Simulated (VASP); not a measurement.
Method: RPBE GGA, VASP's PBE PAW potentials (set 64) (plane waves; VASP).

VASP input:

KPOINTS:
```
Automatic mesh
0
Gamma
10 10 10
0 0 0
```

### POSCAR
```
Be2C
1
    0.0000000000     2.1797936899     2.1797936899
    2.1797936899     0.0000000000     2.1797936899
    2.1797936899     2.1797936899     0.0000000000
Be C
2 1
Direct
  0.2500000000   0.2500000000   0.2500000000
  0.7500000000   0.7500000000   0.7500000000
  1.0000000000   1.0000000000   1.0000000000
```

**INCAR**
```
# general
SYSTEM  =  Be2C
PREC    =  Accurate
ENCUT   =  520
LREAL   =  .False.
LASPH   =  .True.

# electronic loop
EDIFF   =  1E-7
NELM    =  100
ALGO    =  Normal

# smearing
ISMEAR  =  -5

# functional
GGA     =  RP

# ions
ISIF    =  2

# output
LWAVE   =  .False.
LCHARG  =  .True.
LORBIT  =  11
NEDOS   =  601

# other
LEFG    =  .True.
```

POTCAR, in this order: Be C (PBE.64 set). Program: vasp_std.

The resulting files:

File OUTCAR:
```
 ion  position               nearest neighbor table
   1  0.250  0.250  0.250-   3 1.89   3 1.89   3 1.89   3 1.89   2 2.18   2 2.18   2 2.18   2 2.18
                             2 2.18   2 2.18
   2  0.750  0.750  0.750-   3 1.89   3 1.89   3 1.89   3 1.89   1 2.18   1 2.18   1 2.18   1 2.18
                             1 2.18   1 2.18
   3  0.000  0.000  0.000-   2 1.89   1 1.89   2 1.89   2 1.89   1 1.89   1 1.89   2 1.89   1 1.89
  LATTYP: Found a face centered cubic cell.
 ALAT       =     4.3595873798
 Subroutine PRICEL returns:
 Original cell was already a primitive cell.
 Subroutine GETGRP returns: Found 48 space group operations
The static configuration has the point symmetry O_h .
The dynamic configuration has the point symmetry O_h .
 Subroutine INISYM returns: Found 48 space group operations
 Subroutine IBZKPT returns following result:
 Found     47 irreducible k-points:

 Following reciprocal coordinates:
            Coordinates               Weight
  0.000000  0.000000  0.000000      1.000000
  0.100000  0.000000  0.000000      8.000000
  0.200000  0.000000  0.000000      8.000000
  0.300000  0.000000  0.000000      8.000000
  0.400000  0.000000  0.000000      8.000000
  0.500000  0.000000  0.000000      4.000000
  0.100000  0.100000  0.000000      6.000000
  0.200000  0.100000  0.000000     24.000000
  0.300000  0.100000  0.000000     24.000000
  0.400000  0.100000  0.000000     24.000000
  0.500000  0.100000  0.000000     24.000000
 -0.400000  0.100000  0.000000     24.000000
 -0.300000  0.100000  0.000000     24.000000
 -0.200000  0.100000  0.000000     24.000000
 -0.100000  0.100000  0.000000     12.000000
  0.200000  0.200000  0.000000      6.000000
  0.300000  0.200000  0.000000     24.000000
  0.400000  0.200000  0.000000     24.000000
  0.500000  0.200000  0.000000     24.000000
 -0.400000  0.200000  0.000000     24.000000
 -0.300000  0.200000  0.000000     24.000000
 -0.200000  0.200000  0.000000     12.000000
  0.300000  0.300000  0.000000      6.000000
  0.400000  0.300000  0.000000     24.000000
  0.500000  0.300000  0.000000     24.000000
 -0.400000  0.300000  0.000000     24.000000
 -0.300000  0.300000  0.000000     12.000000
  0.400000  0.400000  0.000000      6.000000
  0.500000  0.400000  0.000000     24.000000
 -0.400000  0.400000  0.000000     12.000000
  0.500000  0.500000  0.000000      3.000000
  0.300000  0.200000  0.100000     24.000000
  0.400000  0.200000  0.100000     48.000000
  0.500000  0.200000  0.100000     48.000000
 -0.400000  0.200000  0.100000     24.000000
  0.400000  0.300000  0.100000     24.000000
  0.500000  0.300000  0.100000     48.000000
 -0.400000  0.300000  0.100000     48.000000
 -0.300000  0.300000  0.100000     48.000000
 -0.200000  0.300000  0.100000     24.000000
   k-points           NKPTS =     47   k-points in BZ     NKDIM =     47   number of bands    NBANDS=      8
   number of dos      NEDOS =    601   number of ions     NIONS =      3
   total plane-waves  NPLWV =  13824
   dimension x,y,z NGX =    24 NGY =   24 NGZ =   24
   dimension x,y,z NGXF=    48 NGYF=   48 NGZF=   48
   ions per type =               2   1
   PREC   = accura    normal or accurate (medium, high low for compatibility)
   ISTART =      0    job   : 0-new  1-cont  2-samecut
   ICHARG =      2    charge: 1-file 2-atom 10-const
   ISPIN  =      1    spin polarized calculation?
   LNONCOLLINEAR =      F non collinear calculations
   LSORBIT =      F    spin-orbit coupling
   INIWAV =      1    electr: 0-lowe 1-rand  2-diag
   ENCUT  =  520.0 eV  38.22 Ry    6.18 a.u.   5.73  5.73  5.73*2*pi/ulx,y,z
   NELM   =    100;   NELMIN=  2; NELMDL= -5     # of ELM steps
   EDIFF  = 0.1E-06   stopping-criterion for ELM
...
```

**OSZICAR**
```
       N       E                     dE             d eps       ncg     rms          rms(c)
DAV:   1     0.615868347569E+01    0.61587E+01   -0.39891E+03   752   0.901E+02
DAV:   2    -0.169600576818E+02   -0.23119E+02   -0.23003E+02  1128   0.124E+02
DAV:   3    -0.174876881518E+02   -0.52763E+00   -0.52762E+00   944   0.200E+01
DAV:   4    -0.174903070491E+02   -0.26189E-02   -0.26189E-02  1200   0.137E+00
DAV:   5    -0.174903081531E+02   -0.11040E-05   -0.11040E-05   928   0.219E-02    0.529E+00
DAV:   6    -0.165013221078E+02    0.98899E+00   -0.39323E+00   784   0.111E+01    0.221E+00
DAV:   7    -0.164554091711E+02    0.45913E-01   -0.16002E-01  1144   0.328E+00    0.129E+00
DAV:   8    -0.164519155465E+02    0.34936E-02   -0.93446E-03   808   0.155E+00    0.167E-01
DAV:   9    -0.164519744820E+02   -0.58935E-04   -0.46099E-05  1208   0.668E-02    0.135E-01
DAV:  10    -0.164520743270E+02   -0.99845E-04   -0.24283E-04   840   0.130E-01    0.180E-02
DAV:  11    -0.164520679668E+02    0.63601E-05   -0.47617E-05   872   0.403E-02    0.296E-03
DAV:  12    -0.164520683029E+02   -0.33604E-06   -0.13670E-06   840   0.127E-02    0.142E-03
DAV:  13    -0.164520683925E+02   -0.89615E-07   -0.33606E-08  1008   0.194E-03
   1 F= -.16452068E+02 E0= -.16452068E+02  d E =0.000000E+00
```

### OUTCAR
```
------------------------ aborting loop because EDIFF is reached ----------------------------------------
  FORCE on cell =-STRESS in cart. coord.  units (eV):
  Direction    XX          YY          ZZ          XY          YZ          ZX
  --------------------------------------------------------------------------------------
  Total        0.0152293      0.0152293      0.0152293      0.0000000      0.0000000      0.0000000
  in kB        1.1779144      1.1779144      1.1779144      0.0000000      0.0000000      0.0000000
  external PRESSURE =       1.1779144 kB  Pullay stress =       0.0000000 kB
  volume of cell :       20.71
      direct lattice vectors                 reciprocal lattice vectors
     0.000000000  2.179793690  2.179793690    -0.229379506  0.229379506  0.229379506
     2.179793690  0.000000000  2.179793690     0.229379506 -0.229379506  0.229379506
     2.179793690  2.179793690  0.000000000     0.229379506  0.229379506 -0.229379506
  FREE ENERGIE OF THE ION-ELECTRON SYSTEM (eV)
  ---------------------------------------------------
  free  energy   TOTEN  =       -16.4520683925 eV

  energy  without entropy=      -16.4520683925  energy(sigma->0) =      -16.45206839

 total charge

# of ion       s       p       d       tot
------------------------------------------
    1        0.421   0.816   0.000   1.238
    2        0.421   0.816   0.000   1.238
    3        0.811   1.678   0.000   2.489
--------------------------------------------------
tot          1.654   3.310   0.000   4.964

 Electric field gradients after diagonalization (V/A^2)
 (convention: |V_zz| > |V_xx| > |V_yy|)
----------------------------------------------------------------------
 ion       V_xx      V_yy      V_zz     asymmetry (V_yy - V_xx)/ V_zz
----------------------------------------------------------------------
   1      -0.000    -0.000     0.000       0.000
   2      -0.000    -0.000     0.000       0.000
   3      -0.000    -0.000     0.000       0.000
```
(Selected blocks of OUTCAR.)

The compound is Be2C in the antifluorite structure. It was relaxed first.
